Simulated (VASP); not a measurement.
All values below come from LDA (Ceperley-Alder, Perdew-Zunger), VASP's LDA PAW potentials (set 64) (plane waves; VASP).

VASP input:

POSCAR:
```
ZnGeP2
1
   -2.4548006879     2.4548006879     4.8438706457
    2.4548006879    -2.4548006879     4.8438706457
    2.4548006879     2.4548006879    -4.8438706457
Zn Ge P
2 2 4
Direct
  0.0000000000   0.0000000000   0.0000000000
  0.7500000000   0.2500000000   0.5000000000
  0.5000000000   0.5000000000   0.0000000000
  0.2500000000   0.7500000000   0.5000000000
  0.8750000000   0.8793842486   0.5043842486
  0.1206157514   0.6250000000   0.9956157514
  0.3750000000   0.3706157514   0.4956157514
  0.6293842486   0.1250000000   0.0043842486
```

**INCAR**
```
SYSTEM = ZnGeP2
PREC = Accurate
ENCUT = 500
EDIFF = 1E-6
NELM = 100
ALGO = Normal
LREAL = .FALSE.
LASPH = .TRUE.
ISMEAR = 0
SIGMA = 0.05
LMAXMIX = 4
LWAVE = .FALSE.
LCHARG = .FALSE.
IBRION = 2
ISIF = 3
NSW = 40
EDIFFG = -0.02
PSTRESS = 450
```

KPOINTS:
```
Automatic mesh
0
G
  6 6 6
```

POTCAR, in this order: Zn Ge_d P (LDA.64 set). Program: vasp_std.

The resulting files:

### OSZICAR
```
       N       E                     dE             d eps       ncg     rms          rms(c)
DAV:   1     0.700701819879E+03    0.70070E+03   -0.33171E+04  3043   0.341E+03
DAV:   2     0.908565176909E+02   -0.60985E+03   -0.59298E+03  2580   0.822E+02
DAV:   3    -0.304050458836E+02   -0.12126E+03   -0.11880E+03  2790   0.217E+02
DAV:   4    -0.382304117305E+02   -0.78254E+01   -0.77784E+01  3140   0.612E+01
DAV:   5    -0.384172263975E+02   -0.18681E+00   -0.18656E+00  3048   0.100E+01    0.185E+01
DAV:   6    -0.361937917944E+02    0.22234E+01   -0.67251E+00  3241   0.607E+01    0.126E+01
DAV:   7    -0.359502720479E+02    0.24352E+00   -0.48219E+00  3297   0.180E+01    0.600E+00
DAV:   8    -0.359169892597E+02    0.33283E-01   -0.27097E-01  3125   0.408E+00    0.213E+00
DAV:   9    -0.358997509223E+02    0.17238E-01   -0.51376E-02  3347   0.154E+00    0.297E-01
DAV:  10    -0.358992080318E+02    0.54289E-03   -0.59253E-03  3116   0.610E-01    0.197E-01
DAV:  11    -0.358991814382E+02    0.26594E-04   -0.45966E-04  3255   0.245E-01    0.107E-01
DAV:  12    -0.358991654827E+02    0.15955E-04   -0.20913E-04  3316   0.198E-01    0.196E-02
DAV:  13    -0.358991621385E+02    0.33443E-05   -0.46300E-05  2922   0.101E-01    0.101E-02
DAV:  14    -0.358991620445E+02    0.94031E-07   -0.10886E-05  3476   0.326E-02    0.443E-03
DAV:  15    -0.358991620333E+02    0.11167E-07   -0.32444E-06  2305   0.252E-02
   1 F= -.31057253E+01 E0= -.31057253E+01  d E =-.310573E+01
```

**OUTCAR**
```
------------------------ aborting loop because EDIFF is reached ----------------------------------------
  FORCE on cell =-STRESS in cart. coord.  units (eV):
  Direction    XX          YY          ZZ          XY          YZ          ZX
  --------------------------------------------------------------------------------------
  Total       32.7725824     32.7725824     32.7380603      0.0000000      0.0000000      0.0000000
  in kB      449.7138322    449.7138322    449.2401106      0.0000000      0.0000000      0.0000000
  external PRESSURE =      -0.4440750 kB  Pullay stress =     450.0000000 kB
  volume of cell :      116.76
      direct lattice vectors                 reciprocal lattice vectors
    -2.454800688  2.454800688  4.843870646     0.000000000  0.203682524  0.103223235
     2.454800688 -2.454800688  4.843870646     0.203682524  0.000000000  0.103223235
     2.454800688  2.454800688 -4.843870646     0.203682524  0.203682524  0.000000000
  FREE ENERGIE OF THE ION-ELECTRON SYSTEM (eV)
  ---------------------------------------------------
  free  energy   TOTEN  =       -35.8991620333 eV

  energy  without entropy=      -35.8991620333  energy(sigma->0) =      -35.89916203
  enthalpy is  TOTEN    =        -3.1057253475 eV   P V=       32.7934366858

 reached required accuracy - stopping structural energy minimisation
```
(Selected blocks of OUTCAR.)

**OUTCAR**
```
 val. band max:        7.9853255515   @ k =   0.0000   0.0000   0.0000

 cond. band min:       8.4286692066   @ k =   0.0000   0.0000   0.0000


 Fermi energy:         8.2049598109

 k-point     1 :       0.0000    0.0000    0.0000
  band No.  band energies     occupation
      1     -17.6372      2.00000
      2     -17.6372      2.00000
      3     -17.6372      2.00000
      4     -17.6182      2.00000
      5     -17.6050      2.00000
      6     -17.6050      2.00000
      7     -17.5584      2.00000
      8     -17.5520      2.00000
      9     -17.5477      2.00000
     10     -17.5395      2.00000
     11      -8.0819      2.00000
     12      -3.8012      2.00000
     13      -3.8012      2.00000
     14      -3.7999      2.00000
     15      -3.0933      2.00000
     16      -0.9989      2.00000
     17      -0.9288      2.00000
     18      -0.9288      2.00000
     19      -0.9282      2.00000
     20      -0.8989      2.00000
     21      -0.7298      2.00000
     22      -0.5973      2.00000
     23      -0.3953      2.00000
     24      -0.3030      2.00000
     25      -0.2225      2.00000
     26      -0.2225      2.00000
     27       0.9910      2.00000
     28       1.8998      2.00000
     29       1.8998      2.00000
     30       2.3890      2.00000
     31       2.6931      2.00000
     32       3.9462      2.00000
     33       3.9462      2.00000
     34       7.9229      2.00000
     35       7.9229      2.00000
     36       7.9853      2.00000
     37       8.4287      0.00000
     38       8.8577      0.00000
     39      10.8410      0.00000
     40      10.9185      0.00000
     41      10.9185      0.00000
     42      11.6042      0.00000
     43      12.6484      0.00000

 k-point     2 :       0.1667    0.0000   -0.0000
  band No.  band energies     occupation
      1     -17.6391      2.00000
      2     -17.6361      2.00000
      3     -17.6354      2.00000
      4     -17.6188      2.00000
      5     -17.6072      2.00000
...
```

The compound is ZnGeP2 in the chalcopyrite structure. It was relaxed first under an external pressure of 45 GPa.
